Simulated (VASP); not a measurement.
Calculation: PBEsol GGA, VASP's PBE PAW potentials (set 64) (plane waves; VASP).

The input files of a VASP run:

File POSCAR:
```
SnTe
1
   -0.0000000000     2.8276077073     2.8276077073
    2.8276077073     0.0000000000     2.8276077073
    2.8276077073     2.8276077073    -0.0000000000
Sn Te
1 1
Direct
  0.0000000000   0.0000000000   0.0000000000
  0.5000000000   0.5000000000   0.5000000000
```

**INCAR**
```
ALGO = Normal
EDIFF = 1E-6
EDIFFG = -0.02
ENCUT = 500
GGA = PS
IBRION = 2
ISIF = 3
ISMEAR = 1
LASPH = T
LCHARG = F
LMAXMIX = 4
LREAL = F
LWAVE = F
NELM = 100
NSW = 40
PREC = Accurate
PSTRESS = 300
SIGMA = 0.1
SYSTEM = SnTe
```

**KPOINTS**
```
K-points
0
gamma
  11 11 11
0 0 0
```

POTCAR, in this order: Sn_d Te (PBE.64 set). Program: vasp_std.

Output of the run:

File OSZICAR:
```
       N       E                     dE             d eps       ncg     rms          rms(c)
DAV:   1     0.129171078150E+03    0.12917E+03   -0.97423E+03  1610   0.179E+03
DAV:   2     0.310185037214E+01   -0.12607E+03   -0.12317E+03  1670   0.398E+02
DAV:   3    -0.693557204949E+01   -0.10037E+02   -0.98417E+01  2072   0.978E+01
DAV:   4    -0.716624980224E+01   -0.23068E+00   -0.23056E+00  1812   0.162E+01
DAV:   5    -0.717551071675E+01   -0.92609E-02   -0.92608E-02  2308   0.307E+00    0.102E+01
DAV:   6    -0.714447683289E+01    0.31034E-01   -0.18936E-02  2276   0.187E+00    0.620E+00
DAV:   7    -0.713057995096E+01    0.13897E-01   -0.17288E-02  2054   0.156E+00    0.189E-01
DAV:   8    -0.713021730954E+01    0.36264E-03   -0.20520E-03  2192   0.648E-01    0.103E-01
DAV:   9    -0.713023552457E+01   -0.18215E-04   -0.13358E-04  1928   0.786E-02    0.422E-02
DAV:  10    -0.713023523463E+01    0.28994E-06   -0.49951E-06  1946   0.248E-02
   1 F= 0.13361522E+01 E0= 0.13364021E+01  d E =0.133615E+01
```

**OUTCAR**
```
------------------------ aborting loop because EDIFF is reached ----------------------------------------
  FORCE on cell =-STRESS in cart. coord.  units (eV):
  Direction    XX          YY          ZZ          XY          YZ          ZX
  --------------------------------------------------------------------------------------
  Total        8.4649345      8.4649345      8.4649345      0.0000000     -0.0000000      0.0000000
  in kB      299.9485165    299.9485165    299.9485165      0.0000000     -0.0000000      0.0000000
  external PRESSURE =      -0.0514835 kB  Pullay stress =     300.0000000 kB
  volume of cell :       45.22
      direct lattice vectors                 reciprocal lattice vectors
     0.000000000  2.827607707  2.827607707    -0.176827924  0.176827924  0.176827924
     2.827607707  0.000000000  2.827607707     0.176827924 -0.176827924  0.176827924
     2.827607707  2.827607707  0.000000000     0.176827924  0.176827924 -0.176827924
 POSITION                                       TOTAL-FORCE (eV/Angst)
 -----------------------------------------------------------------------------------
      0.00000      0.00000      0.00000         0.000000      0.000000      0.000000
      2.82761      2.82761      2.82761        -0.000000     -0.000000     -0.000000
 -----------------------------------------------------------------------------------
    total drift:                               -0.000000      0.000000      0.000000
  FREE ENERGIE OF THE ION-ELECTRON SYSTEM (eV)
  ---------------------------------------------------
  free  energy   TOTEN  =        -7.1302352346 eV

  energy  without entropy=       -7.1294856194  energy(sigma->0) =       -7.12998536
  enthalpy is  TOTEN    =         1.3361521943 eV   P V=        8.4663874290

 reached required accuracy - stopping structural energy minimisation
```
(Selected blocks of OUTCAR.)

File OUTCAR:
```
 val. band max:       11.5076992725   @ k =  -0.3636   0.0909   0.0000

 cond. band min:      11.6140852739   @ k =  -0.4545   0.1818   0.0909


 Fermi energy:        11.5938500460

 k-point     1 :       0.0000    0.0000    0.0000
  band No.  band energies     occupation
      1     -10.6504      2.00000
      2     -10.6504      2.00000
      3     -10.6151      2.00000
      4     -10.6151      2.00000
      5     -10.6151      2.00000
      6      -4.1955      2.00000
      7       8.4667      2.00000
      8       8.4667      2.00000
      9       8.4667      2.00000
     10       8.5951      2.00000
     11      15.5351      0.00000
     12      15.5354      0.00000
     13      15.5357      0.00000
     14      15.6436      0.00000

 k-point     2 :       0.0909    0.0000    0.0000
  band No.  band energies     occupation
      1     -10.6523      2.00000
      2     -10.6523      2.00000
      3     -10.6150      2.00000
      4     -10.6134      2.00000
      5     -10.6134      2.00000
      6      -4.0882      2.00000
      7       6.8659      2.00000
      8       8.4790      2.00000
      9       8.4790      2.00000
     10       9.9680      2.00000
     11      14.8395      0.00000
     12      14.8617      0.00000
     13      14.8617      0.00000
     14      15.6570      0.00000

 k-point     3 :       0.1818    0.0000    0.0000
  band No.  band energies     occupation
      1     -10.6580      2.00000
      2     -10.6580      2.00000
      3     -10.6147      2.00000
      4     -10.6081      2.00000
      5     -10.6081      2.00000
      6      -3.7703      2.00000
      7       5.1552      2.00000
      8       8.5267      2.00000
      9       8.5267      2.00000
     10      10.9135      2.00000
     11      13.7423      0.00000
     12      13.7423      0.00000
     13      14.0684      0.00000
     14      15.7504      0.00000

 k-point     4 :       0.2727    0.0000    0.0000
  band No.  band energies     occupation
...
```

Unless said otherwise, spin-orbit coupling is left out, though it shifts the bands of the heavy elements here.

The structure was generated: SnTe was put into the rock salt type (Fm-3m), which need not be its known phase. It was relaxed first under an external pressure of 30 GPa.
